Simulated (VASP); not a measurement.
VASP runs on Hf (hcp) share one base input (PBE GGA, plane waves, VASP's PBE PAW potentials (set 64)) and change the settings named in each case.

POSCAR:
```
Hf
1
    1.5555070000    -2.8299640000     0.0000000000
    1.5555070000     2.8299640000     0.0000000000
    0.0000000000     0.0000000000     5.0645630000
Hf
2
Direct
  0.3333330000   0.6666670000   0.2500000000
  0.6859900000   0.3526560000   0.7500000000
```

KPOINTS:
```
Automatic
0
Gamma
12 12 7
0 0 0
```

**INCAR**
```
! general
SYSTEM  = Hf
PREC    = Accurate
ENCUT   = 400
LREAL   = F   ! projection in real space or not
LASPH   = T   ! aspherical one-centre terms

! electronic loop
EDIFF   = 1E-6   ! SCF stop (eV)
NELM    = 100   ! most electronic steps
ALGO    = Normal
LMAXMIX = 6   ! l cut-off of mixed one-centre charges

! smearing
ISMEAR  = 1
SIGMA   = 0.1

! functional
GGA     = PE

! ions
ISIF    = 2

! output
LWAVE   = F
LCHARG  = F
```

POTCAR, in this order: Hf_pv (PBE.64 set). Program: vasp_std.

```json
[
 {"change": "base run", "irreducible k-points": "296"},
 {"change": "ISYM = -1", "irreducible k-points": "1008"},
 {"change": "ISYM = 0", "irreducible k-points": "506"},
 {"change": "ISYM = 1", "irreducible k-points": "296"},
 {"change": "SYMPREC = 1E-3", "irreducible k-points": "296"}
]
```

The compound is Hf in the hcp structure. The cell was not relaxed at this level, atoms are displaced from their ideal sites.
